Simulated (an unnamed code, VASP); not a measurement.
# Cross-check of Ga28N27 (start site: Ga_i (6-fold void)) between VASP and the unnamed code, part 2 of 2

Aim: how closely do two programs agree when they are given the same cell, functional and k mesh? Of the first pair: The structure shown is the start of the unnamed-code relaxation below; VASP solves that cell, so the two are compared at the walk's first step.

VASP 6.6.1 and the unnamed code.

So far. Step 3 (VASP: single point, r2SCAN, start cell, pair 1): The run ends at a pressure of 10.29 GPa, with forces up to 18 eV/Å.

**4. Side by side**

Known differences besides the potentials themselves: VASP keeps PBE cores, the unnamed code makes them for the functional; fixed occupations in the unnamed code, narrow Gaussian smearing in VASP; the cutoff is 500 eV in the unnamed code and 580 eV in VASP (PREC = Accurate, projectors in real space). Total energies have different zeros and are not compared.

Forces on 7 of the 55 atoms, those with the largest forces and the largest differences (eV/Å; atoms numbered as in POSCAR):

| atom | unnamed code x, y, z | VASP x, y, z |
| --- | --- | --- |
| Ga1 | 3.462, 0.251, -0.647 | 3.523, 0.246, -0.658 |
| Ga3 | 3.658, -13.248, -3.783 | 3.916, -14.128, -4.088 |
| Ga12 | 3.292, 4.086, 15.629 | 3.665, 4.487, 16.757 |
| Ga18 | -11.908, 2.434, -2.968 | -12.591, 2.639, -3.221 |
| Ga28 | -1.353, 0.959, -3.594 | -1.409, 1.125, -4.073 |
| N31 | 5.053, -0.534, 0.171 | 5.177, -0.587, 0.197 |
| N46 | 0.675, 5.006, -0.078 | 0.643, 5.135, -0.054 |

The forces differ by 144 meV/Å r.m.s., which is 6.2 % of the r.m.s. force of 2.339 eV/Å (both taken over all components). The cell carries a charge of +1 e against a uniform background, so its pressure also hangs on how the neutralising background is counted, and in a defect's cell a gap may be the spacing between its levels.

**5. The unnamed code: relaxation, r2SCAN**

This run makes the geometry at which the two programs are then compared.

The structure compared here is the end of the unnamed-code relaxation.

This is the run of step 2 again, met here at its other cell.

**6. VASP: single point, r2SCAN, relaxed atoms in a fixed cell, pair 2**

The same cell, functional and mesh now go to VASP, with its own data sets.

File INCAR:

```
SYSTEM = Ga28N27
PREC = Accurate
ENCUT = 580
EDIFF = 1E-06
NELM = 120
ISMEAR = 0
SIGMA = 0.01
LREAL = Auto
ALGO = Normal
METAGGA = R2SCAN
LASPH = .TRUE.
NELECT = 498
NBANDS = 288
LORBIT = 11
LWAVE = .FALSE.
LCHARG = .FALSE.
ISIF = 2
ISYM = 0
GGA_COMPAT = .FALSE.
EFERMI = MIDGAP
LMIXTAU = .TRUE.
```

File POSCAR:

```
Ga28N27
1.0
    0.0000000000      6.7472908200      6.7472908200
    6.7472908200      0.0000000000      6.7472908200
    6.7472908200      6.7472908200      0.0000000000
Ga N
28 27
Direct
    0.9956761817      0.0017333623      0.0064902055
    0.9967577334      0.0007276780      0.3294488315
    0.9641268926      0.0279423413      0.6459582764
    0.9982251366      0.3336493341      0.0016732308
    0.9968627375      0.3399198557      0.3295221966
    0.9979821507      0.3375104181      0.6659209111
    0.9955119383      0.6632921648      0.0064929086
    0.9993389922      0.6671199428      0.3334002476
    0.9978045178      0.6655598578      0.6659513170
    0.3306082206      0.9984621565      0.0115130707
    0.3241023754      0.9918026619      0.3593340226
    0.3606136137      0.0285729056      0.6466474648
    0.3306473323      0.3269663126      0.0114058210
    0.3330133937      0.3399500376      0.3295656935
    0.3298344185      0.3341923970      0.6692490600
    0.3339509798      0.6634864971      0.0065100575
    0.3329959502      0.6645703510      0.3294143380
    0.3604810767      0.6319690859      0.6458212201
    0.6591427682      0.9984620185      0.0113867835
    0.6721129595      0.0008293538      0.3295579635
    0.6662800858      0.9977042207      0.6692331914
    0.6659293772      0.3337882644      0.0016334896
    0.6652873920      0.3330989636      0.3357553094
    0.6663725013      0.3341926853      0.6691465141
    0.6658597109      0.6660616085      0.0016398849
    0.6722644158      0.6645952335      0.3294266086
    0.6697518848      0.6658601559      0.6658832013
    0.2119179544      0.8796749094      0.6959054040
    0.0826972203      0.0842217159      0.0833422831
    0.0714125528      0.0948645388      0.4057053544
    0.0762933459      0.0883147814      0.7596493523
    0.0827177239      0.4169438018      0.0833368827
    0.0828511251      0.4170746524      0.4165318842
    0.0821928325      0.4168966211      0.7511110748
    0.0831044495      0.7508886260      0.0821953108
    0.0827874509      0.7505634255      0.4165458266
    0.0753306727      0.7434260369      0.7597065234
    0.4105043141      0.0783472185      0.1003419460
    0.4269731025      0.0948238979      0.4062577368
    0.4193315845      0.0872514568      0.7606639112
    0.4164898557      0.4171093026      0.0833181827
    0.4148288497      0.4158291254      0.4206538841
    0.4192750426      0.4006916712      0.7604592142
    0.4164275216      0.7505464436      0.0832932982
    0.4272800337      0.7391428141      0.4055629448
    0.4205717338      0.7441500035      0.7596280241
    0.7492730207      0.0843198532      0.0833246005
    0.7480031656      0.0826353200      0.4206471176
    0.7327976704      0.0871175642      0.7604428929
    0.7486315322      0.4164710619      0.0858189201
    0.7481220450      0.4158679254      0.4206012873
    0.7491993970      0.4170717434      0.7510869483
    0.7491789310      0.7505560084      0.0832663006
    0.7492781590      0.7506674164      0.4165088882
    0.7490906077      0.7500563670      0.7510673660
```

File KPOINTS:

```
Points of the shifted mesh
8
Reciprocal
 0.2500000000  0.2500000000  0.2500000000 1
 0.2500000000  0.2500000000  0.7500000000 1
 0.2500000000  0.7500000000  0.2500000000 1
 0.2500000000  0.7500000000  0.7500000000 1
 0.7500000000  0.2500000000  0.2500000000 1
 0.7500000000  0.2500000000  0.7500000000 1
 0.7500000000  0.7500000000  0.2500000000 1
 0.7500000000  0.7500000000  0.7500000000 1
```

Potentials, in the order of the species: Ga_d and N (PBE family, release 64).

Started as:

```console
export OMP_NUM_THREADS=3
mpirun -np 1 vasp_std
```

Numbers of over 12 decimals in the logs are rounded to 6 here.

The log of the run:

```text
[banner, memory and clock lines left out]
running    1 mpi-ranks, on    1 nodes
[...]
Offloading initialized ...    1 GPUs detected
[...]
[... a notice as in an earlier step ...]

 LDA part: xc-table for (None), standard interpolation
 POSCAR, INCAR and KPOINTS ok, starting setup
[...]
entering main loop
       N       E                     dE             d eps       ncg     rms          rms(c)
DAV:   1     0.100322226192E+05    0.10032E+05   -0.19172E+05  4704   0.359E+03
DAV:   2     0.203773914111E+04   -0.79945E+04   -0.76163E+04  4608   0.105E+03
DAV:   3    -0.317727009376E+03   -0.23555E+04   -0.22232E+04  5392   0.361E+02
DAV:   4    -0.683320202623E+03   -0.36559E+03   -0.35334E+03  4968   0.139E+02
DAV:   5    -0.733731935957E+03   -0.50412E+02   -0.49841E+02  7736   0.499E+01BRMIX: very serious problems
 the old and the new charge density differ
 old charge density:   499.00000 new  498.00000
    0.375E+01
DAV:   6    -0.596006692241E+03    0.13773E+03   -0.15353E+02  7152   0.652E+01    0.116E+01
DAV:   7    -0.600284004083E+03   -0.42773E+01   -0.48984E+01  5272   0.174E+01    0.959E+00
DAV:   8    -0.600672423575E+03   -0.38842E+00   -0.50963E+00  5472   0.225E+01    0.373E+00
DAV:   9    -0.600804630710E+03   -0.13221E+00   -0.15426E+00  5528   0.119E+01    0.132E+00
[...]
DAV:  20    -0.600798162234E+03   -0.34987E-05   -0.35171E-06  3816   0.177E-02    0.434E-03
DAV:  21    -0.600798164709E+03   -0.24747E-05   -0.60430E-06  4440   0.971E-03    0.135E-03
DAV:  22    -0.600798164354E+03    0.35524E-06   -0.11002E-06  2824   0.558E-03
   1 F= -.60079816E+03 E0= -.60079816E+03  d E =0.000000E+00
```

From OUTCAR (step 6):

```text
  Total       19.4610106     19.4671031     19.4711925     -2.2166715      2.2805577      2.2551042
  in kB       50.7525290     50.7684176     50.7790824     -5.7808757      5.9474852      5.8811048
  external PRESSURE =      50.7666763 kB  Pullay stress =       0.0000000 kB

 POSITION                                       TOTAL-FORCE (eV/Angst)
 -----------------------------------------------------------------------------------
      0.05549      6.76191      6.72981         0.006403     -0.001363     -0.001567
      2.22780      8.94830      6.73032         0.007575     -0.001839     -0.006367
      4.54700     10.86371      6.69378         0.008288      0.029303      0.012488
      2.26252      6.74661      8.98654         0.009994      0.001711     -0.002876
      4.51692      8.94950      9.01966         0.002957      0.000980     -0.002311
      6.77044     11.22684      9.01096        -0.000395     -0.008286      0.003779
      4.51923      6.76082     11.19243         0.005651      0.003462     -0.001454
      6.75080      8.99238     11.24408        -0.004468     -0.002819     -0.003623
      8.98409     11.22584     11.22320        -0.003211     -0.012483     -0.001925
      6.81460      2.30839      8.96762        -0.003879      0.002119      0.012181
      9.11651      4.61134      8.87879         0.014588      0.008053     -0.006689
      4.55591      6.79628      2.62595        -0.006005     -0.008447     -0.035232
      2.28310      2.30793      4.43711        -0.014360     -0.007137     -0.001045
      4.51742      4.47061      4.54068         0.002757      0.007812      0.003659
[...]
-----------------------------------------------------------------------------------
    total drift:                                0.081642      0.026253     -0.013645

  FREE ENERGIE OF THE ION-ELECTRON SYSTEM (eV)
  ---------------------------------------------------
  free  energy   TOTEN  =      -600.7981643536 eV

  energy  without entropy=     -600.7981643536  energy(sigma->0) =     -600.79816435

[... 1 part as in an earlier step ...]

[... 1 further part left out ...]
```

The run ends at a pressure of 5.08 GPa, with forces up to 0.054 eV/Å.

**7. Comparison**

Compared:

| quantity | unnamed code | VASP | difference |
| --- | --- | --- | --- |
| gap on the k mesh (eV) | 0.753 | 0.745 | +0.008 |

The largest component of a force difference here is 42 meV/Å. A gap on the mesh is an upper bound, since the band edges may lie between its points. The cell carries a charge of +1 e against a uniform background, so its pressure also hangs on how the neutralising background is counted, and in a defect's cell a gap may be the spacing between its levels.

**8. Outcome**

| Quantity | Value |
| --- | --- |
| r.m.s. force difference (single point, r2SCAN, start cell, pair 1) | 6.2 % of the r.m.s. force |
| r.m.s. force difference (single point, r2SCAN, relaxed atoms in a fixed cell, pair 2) | 13 meV/Å |

In words: The r.m.s. force difference is 6.2 % of the r.m.s. force (single point, r2SCAN, start cell, pair 1), beyond the 3 % picked in this series as the mark of a large difference. What causes the difference of the single point, r2SCAN, start cell, pair 1 pair stays open here. What causes the difference of the single point, r2SCAN, relaxed atoms in a fixed cell, pair 2 pair stays open here. How closely two codes agree says nothing of how well the functional describes the real material.

[Lines on the potential files, build, host, timing and source positions are cut from VASP's logs without a mark.]

[Logs are printed without paths, hosts, clocks, repeated set-up lines and the standing remarks that a program may print on its own settings, such as how far it seeks lower states.]

[Hosts, paths, dates, database ids (printed as entryN), source tags and the programs' standing remarks are cut or masked in the printed files.]

[VASP runs that did not converge can be left out without a line of their own.]
